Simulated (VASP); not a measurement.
# Sc3SnB (Pm-3m) in VASP: single point with r2SCAN

Aim: the single point of Sc3SnB with r2SCAN.

Program: VASP 6.6.1. These are calculated values, not measurements. Logs are shortened: lines on timing, memory, paths and dates and some standing lists are left out, and cuts for length are marked.

### Step 1. The cell of the first run

Symmetry: Pm-3m, No. 221, cubic system. Conventional cell: a = 4.570 Å, b = 4.570 Å, c = 4.570 Å, α = 90.00°, β = 90.00°, γ = 90.00°. Sn (site symmetry m-3m) has 12 Sc at 3.23 Å and 8 B at 3.96 Å within 4.3 Å. Within 3.0 Å of B (site symmetry m-3m) lie 6 Sc at 2.29 Å. Sc (site symmetry 4/mmm) has 2 B at 2.29 Å within 3.0 Å.

### Step 2. Single point, r2SCAN

File POSCAR:

```
Sc3SnB
1.0
    4.5700910000      0.0000000000      0.0000000000
    0.0000000000      4.5700910000      0.0000000000
    0.0000000000      0.0000000000      4.5700910000
Sn B Sc
1 1 3
Direct
    0.0000000000      0.0000000000      0.0000000000
    0.5000000000      0.5000000000      0.5000000000
    0.0000000000      0.5000000000      0.5000000000
    0.5000000000      0.0000000000      0.5000000000
    0.5000000000      0.5000000000      0.0000000000
```

File INCAR.step1:

```
ALGO     = Normal         # electronic algorithm
EDIFF    = 1E-5           # SCF threshold, eV
ENCUT    = 550            # plane-wave cutoff, eV
GGA      = PE             # functional
GGA_COMPAT= False        
ISMEAR   = -1             # smearing method
LASPH    = True           # aspherical terms in the spheres
LCHARG   = False          # write CHGCAR
LREAL    = False          # projectors in reciprocal space
LWAVE    = True           # write WAVECAR
NBANDS   = 33             # bands
NELM     = 120            # most SCF steps
PREC     = Accurate       # precision mode
SIGMA    = 0.1            # smearing width, eV
```

File INCAR.step2:

```
ALGO     = Normal         # electronic algorithm
EDIFF    = 1E-6           # SCF threshold, eV
ENCUT    = 550            # plane-wave cutoff, eV
GGA_COMPAT= False        
ISIF     = 2              # what is computed and relaxed
ISMEAR   = -1             # smearing method
ISTART   = 1            
LASPH    = True           # aspherical terms in the spheres
LCHARG   = True           # write CHGCAR
LELF     = True           # ELF
LMIXTAU  = True         
LREAL    = False          # projectors in reciprocal space
LVHAR    = True         
LWAVE    = False          # write WAVECAR
METAGGA  = R2SCAN         # meta-GGA
NBANDS   = 33             # bands
NELM     = 120            # most SCF steps
PREC     = Accurate       # precision mode
SIGMA    = 0.1            # smearing width, eV
```

File KPOINTS:

```
k-points
0
Gamma
  8 8 8
```

Potentials or basis: VASP PAW PBE potentials, release 64 (Sn_d, B, Sc_sv).

Run with:

```
cat potpaw_PBE.64/Sn_d/POTCAR potpaw_PBE.64/B/POTCAR potpaw_PBE.64/Sc_sv/POTCAR > POTCAR
cp INCAR.step1 INCAR
mpirun -np 1 vasp_std > vasp.out
cp INCAR.step2 INCAR
mpirun -np 1 vasp_std > vasp.out
```

OUTCAR:

```text
EDIFF = 1E-6
   ENCUT = 550
   ISIF = 2
   ISMEAR = -1
   ISTART = 1
   LASPH = True
   LREAL = False
   METAGGA = R2SCAN
   NELM = 120
   PREC = Accurate

 ion  position               nearest neighbor table
   1  0.000  0.000  0.000-   3 3.23   4 3.23   5 3.23   3 3.23   4 3.23   3 3.23   5 3.23   3 3.23
                             4 3.23   5 3.23   4 3.23   5 3.23
   2  0.500  0.500  0.500-   3 2.29   4 2.29   5 2.29   5 2.29   4 2.29   3 2.29
   3  0.000  0.500  0.500-   2 2.29   2 2.29   4 3.23   5 3.23   1 3.23   5 3.23   1 3.23   4 3.23
                             1 3.23   1 3.23   4 3.23   5 3.23   5 3.23   4 3.23
   4  0.500  0.000  0.500-   2 2.29   2 2.29   3 3.23   5 3.23   1 3.23   5 3.23   1 3.23   3 3.23
                             5 3.23   5 3.23   1 3.23   3 3.23   1 3.23   3 3.23
   5  0.500  0.500  0.000-   2 2.29   2 2.29   3 3.23   4 3.23   1 3.23   3 3.23   4 3.23   1 3.23
                             4 3.23   4 3.23   1 3.23   3 3.23   3 3.23   1 3.23

  LATTYP: Found a simple cubic cell.
 ALAT       =     4.5700910000

  Lattice vectors:

 A1 = (   4.5700910000,   0.0000000000,   0.0000000000)
 A2 = (   0.0000000000,   4.5700910000,   0.0000000000)
 A3 = (   0.0000000000,   0.0000000000,   4.5700910000)

Analysis of symmetry for initial positions (statically):
=====================================================================
 Subroutine PRICEL returns:
 Original cell was already a primitive cell.

 Routine SETGRP: Setting up the symmetry group for a
 simple cubic supercell.

 Subroutine GETGRP returns: Found 48 space group operations
 (whereof 48 operations were pure point group operations)
 out of a pool of 48 trial point group operations.

The static configuration has the point symmetry O_h .

Analysis of symmetry for dynamics (positions and initial velocities):
=====================================================================
 Subroutine PRICEL returns:
 Original cell was already a primitive cell.

 Routine SETGRP: Setting up the symmetry group for a
 simple cubic supercell.

 Subroutine GETGRP returns: Found 48 space group operations
 (whereof 48 operations were pure point group operations)
 out of a pool of 48 trial point group operations.

The dynamic configuration has the point symmetry O_h .

 Subroutine INISYM returns: Found 48 space group operations
 (whereof 48 operations are pure point group operations),
 and found     1 'primitive' translations

----------------------------------------------------------------------------------------

                                     Primitive cell
[... 100 lines left out ...]
   NSW    =      0    number of steps for IOM
   IBRION =     -1    ionic relax: 0-MD 1-quasi-New 2-CG
   NFREE  =      0    steps in history (QN), initial steepest desc. (CG)
   ISIF   =      2    stress and relaxation
   ISYM   =      2    0-nonsym 1-usesym 2-fastsym
   POTIM  = 0.5000    time-step for ionic-motion
   TEBEG  =    0.0;   TEEND  =   0.0 temperature during run
   PSTRESS=    0.0 pullay stress
   NELECT =      50.0000    total number of electrons
   NUPDOWN=      -1.0000    fix difference up-down
   EMIN   =  10.00;   EMAX   =-10.00  energy-range for DOS
   EFERMI =   0.00;   METHOD = LEGACY
   ISMEAR =    -1;   SIGMA  =   0.10  broadening in eV -4-tet -1-fermi 0-gaus
   EFERMI_NEDOS =   21; number of points for ismear=-14 and -15
   IALGO  =     38    algorithm
   IMIX   =      4    mixing-type and parameters
     AMIX     =   0.40;   BMIX     =  1.00
     AMIX_MAG =   1.60;   BMIX_MAG =  1.00
  volume/ion in A,a.u.               =      19.09       128.83
  Fermi-wavevector in a.u.,A,eV,Ry     =   1.319694  2.493860 23.695809  1.741593
  Thomas-Fermi vector in A             =   2.449574
   LORBIT       =      0    0 simple, 1 ext, 2 COOP (PROOUT), +10 PAW based schemes
   METAGGA = R2SCAN    functional components
   LHFCALC =     F    Hartree Fock is set to
   AEXX    =    0.0000 exact exchange contribution
   IVDW    =     0    specifies the selected vdW correction
   LEPSILON=     F    determine dielectric tensor
   LRPA    =     F    only Hartree local field effects (RPA)
 non-spin polarized calculation
  energy-cutoff  :      550.00
  volume of cell :       95.45
 maximum number of plane-waves:      2829
 NGX is ok and might be reduce to    36
   NGX = 17   NGY = 17   NGZ = 17

 number of electron      50.0000030 magnetization

 Free energy of the ion-electron system (eV)
  ---------------------------------------------------
  ext. energy  EPLUGINS =         0.00000000
  ---------------------------------------------------
  free energy    TOTEN  =       -69.59384496 eV

  energy without entropy =      -69.55273119  energy(sigma->0) =      -69.57328808

 E-fermi :   5.6863     XC(G=0): -11.4013

 val. band max:        5.6758880570   @ k =   0.1250   0.0000   0.0000
 cond. band min:       5.7203899816   @ k =   0.0000   0.0000   0.0000
 fundamental gap:      0.0445019246
 Fermi energy:         5.6863167686

 k-point     1 :       0.0000    0.0000    0.0000
  band No.  band energies     occupation
      1     -45.4879      2.00000
      2     -45.4135      2.00000
      3     -45.4135      2.00000
      4     -23.3292      2.00000
      5     -23.3292      2.00000
      6     -23.3292      2.00000
[... 853 lines left out ...]
     32       8.6552      0.00000
     33       8.9287      0.00000

 [... further k-points ...]

------------------------ aborting loop because EDIFF is reached ----------------------------------------

  FORCE on cell =-STRESS in cart. coord.  units (eV):
  Direction    XX          YY          ZZ          XY          YZ          ZX
  --------------------------------------------------------------------------------------
  -------------------------------------------------------------------------------------
  Total        3.1379665      3.1379665      3.1379665     -0.0000000     -0.0000000      0.0000000
  in kB       52.6725489     52.6725489     52.6725489     -0.0000000     -0.0000000      0.0000000
  external PRESSURE =      52.6725489 kB  Pullay stress =       0.0000000 kB

 VOLUME and BASIS-vectors are now :
 -----------------------------------------------------------------------------
  energy-cutoff  :      550.00
  volume of cell :       95.45
      direct lattice vectors                 reciprocal lattice vectors
     4.570091000  0.000000000  0.000000000     0.218814024  0.000000000  0.000000000
     0.000000000  4.570091000  0.000000000     0.000000000  0.218814024  0.000000000
     0.000000000  0.000000000  4.570091000     0.000000000  0.000000000  0.218814024

 POSITION                                       TOTAL-FORCE (eV/Angst)
 -----------------------------------------------------------------------------------
      0.00000      0.00000      0.00000         0.000000      0.000000      0.000000
      2.28505      2.28505      2.28505         0.000000      0.000000      0.000000
      0.00000      2.28505      2.28505         0.000000      0.000000      0.000000
      2.28505      0.00000      2.28505         0.000000      0.000000      0.000000
      2.28505      2.28505      0.00000         0.000000      0.000000      0.000000
 -----------------------------------------------------------------------------------
    total drift:                                0.000000      0.000000      0.000000

  FREE ENERGIE OF THE ION-ELECTRON SYSTEM (eV)
  ---------------------------------------------------
  free  energy   TOTEN  =       -69.5938449618 eV

  energy  without entropy=      -69.5527311937  energy(sigma->0) =      -69.57328808
```

OSZICAR.step1:

```text
N       E                     dE             d eps       ncg     rms          rms(c)
DAV:   1     0.899512179113E+03    0.89951E+03   -0.23274E+04  2318   0.194E+03
DAV:   2     0.581593438789E+02   -0.84135E+03   -0.82639E+03  2934   0.725E+02
DAV:   3    -0.358953288493E+02   -0.94055E+02   -0.90858E+02  3495   0.287E+02
DAV:   4    -0.409722795004E+02   -0.50770E+01   -0.50373E+01  3635   0.652E+01
DAV:   5    -0.411120559251E+02   -0.13978E+00   -0.13967E+00  3812   0.127E+01    0.178E+01
DAV:   6    -0.323456013520E+02    0.87665E+01   -0.43851E+01  3264   0.354E+01    0.438E+00
DAV:   7    -0.323344570887E+02    0.11144E-01   -0.13768E+00  3692   0.840E+00    0.252E+00
DAV:   8    -0.322738075288E+02    0.60650E-01   -0.23203E-01  3396   0.320E+00    0.501E-01
DAV:   9    -0.322651037048E+02    0.87038E-02   -0.56303E-02  3556   0.138E+00    0.178E-01
DAV:  10    -0.322652622971E+02   -0.15859E-03   -0.43524E-03  3459   0.573E-01    0.625E-02
DAV:  11    -0.322653027011E+02   -0.40404E-04   -0.26252E-04  3772   0.140E-01    0.275E-02
DAV:  12    -0.322653021593E+02    0.54187E-06   -0.27008E-05  2339   0.592E-02
   1 F= -.32265302E+02 E0= -.32239762E+02  d E =-.510797E-01
```

Run time: 5.7 min. Hardware: 1 thread of Intel Xeon 8481C, shared host; peak memory 0.29 GiB.

What came out:

- Free energy: -69.5938 eV
- Pressure: 5.3 GPa
- Band gap on the k mesh: zero (bands 25 and 26 overlap by 0.10 eV)

Caveat: the cell stands under pressure; the PAW data sets were made with another functional, which shifts forces and pressure a little; spin-orbit coupling is left out, which moves the levels of the heavy elements.

The gap in the log of VASP goes by the Fermi energy; the results here count the filled bands.